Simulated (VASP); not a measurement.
The cell holds one LiH (rock salt) (110) slab, with vacuum along c, ions free to move until forces fall under 0.03 eV/Å, no reconstruction beyond this cell, dipole correction on. Ionisation potential and electron affinity count from the cell's own band edges, surface states included.

Data:

```
CELL_PARAMETERS angstrom
      2.82727     0.00000     0.00000
      0.00000     3.99837     0.00000
      0.00000     0.00000    26.00898
ATOMIC_POSITIONS crystal
  Li 0.00000 0.00000 0.31461
  Li 0.50000 0.50000 0.35992
  Li 0.00000 0.00000 0.41940
  Li 0.50000 0.50000 0.47219
  Li 0.00000 0.00000 0.52781
  Li 0.50000 0.50000 0.58060
  Li 0.00000 0.00000 0.64008
  Li 0.50000 0.50000 0.68539
  H  0.50000 0.00000 0.36218
  H  0.00000 0.50000 0.31030
  H  0.50000 0.00000 0.47245
  H  0.00000 0.50000 0.41862
  H  0.50000 0.00000 0.58138
  H  0.00000 0.50000 0.52755
  H  0.50000 0.00000 0.68970
  H  0.00000 0.50000 0.63782
```

Method: PBE GGA, VASP's PBE PAW potentials (set 64) (plane waves; VASP). Run with 450 eV cut-off, 7×5×1 Γ-centred mesh, Gaussian smearing of 0.050 eV, potentials Li_sv H.

Slab and bulk use different k-meshes, so the surface energy is good to a few per cent at best.

Q: Predict its surface energy, ionisation potential, electron affinity.

A: 
```json
{
  "surface_energy": "0.73 J/m^2",
  "ionisation_potential": "4.38 eV",
  "electron_affinity": "1.28 eV"
}
```

The cell is a thin slab with vacuum, built from LiH (rock salt): (110) face.
